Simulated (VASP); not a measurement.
These are SCAN meta-GGA, VASP's PBE PAW potentials (set 64) (plane waves; VASP) values and carry that method's errors.

The input files of a VASP run:

POSCAR:
```
Mg2Ge
1
    0.0000000000     3.1747868814     3.1747868814
    3.1747868814     0.0000000000     3.1747868814
    3.1747868814     3.1747868814     0.0000000000
Ge Mg
1 2
Direct
  0.0000000000   1.0000000000   1.0000000000
  0.2500000000   0.2500000000   0.2500000000
  0.7500000000   0.7500000000   0.7500000000
```

### KPOINTS
```
Automatic mesh
0
Gamma
6 6 6
0 0 0
```

INCAR:
```
SYSTEM = Mg2Ge
PREC = Accurate
ENCUT = 400
EDIFF = 1E-6
NELM = 100
ALGO = Normal
LREAL = .FALSE.
LASPH = .TRUE.
ISMEAR = 0
SIGMA = 0.05
METAGGA = SCAN
LMIXTAU = .TRUE.
LMAXMIX = 4
LWAVE = .FALSE.
LCHARG = .FALSE.
IBRION = 2
ISIF = 3
NSW = 60
EDIFFG = -0.02
```

POTCAR, in this order: Ge_d Mg (PBE.64 set). Program: vasp_std.

**Question.** Estimate the energy per atom (σ→0), volume per atom, band gap (on the k-mesh).

**Answer.** 
```
Property                           Value
------------------------  --------------
energy per atom (σ→0)     -9.975 eV/atom
band gap (on the k-mesh)         0.36 eV
volume per atom           21.20 Å^3/atom
```

File OSZICAR:
```
...
DAV:   7    -0.299237478883E+02   -0.95492E-05   -0.11515E-04   416   0.112E-01    0.749E-03
DAV:   8    -0.299237532222E+02   -0.53338E-05   -0.34135E-06   471   0.248E-02    0.294E-03
DAV:   9    -0.299237640735E+02   -0.10851E-04   -0.19429E-06   416   0.152E-02    0.193E-03
DAV:  10    -0.299237617070E+02    0.23665E-05   -0.36322E-07   253   0.631E-03    0.114E-03
DAV:  11    -0.299237666737E+02   -0.49667E-05   -0.19756E-07   213   0.490E-03    0.129E-04
DAV:  12    -0.299237680573E+02   -0.13836E-05   -0.26945E-08   208   0.140E-03    0.472E-05
DAV:  13    -0.299237683532E+02   -0.29592E-06   -0.28283E-09   208   0.509E-04
   2 F= -.29923768E+02 E0= -.29923768E+02  d E =-.295508E-03
```

The structure comes from a measured Mg2Ge entry (Fm-3m) of the Crystallography Open Database, whose conditions weren't checked. This run relaxes it. Symmetry was kept, so distortions that lower it aren't found. The start is the result of an earlier pass.
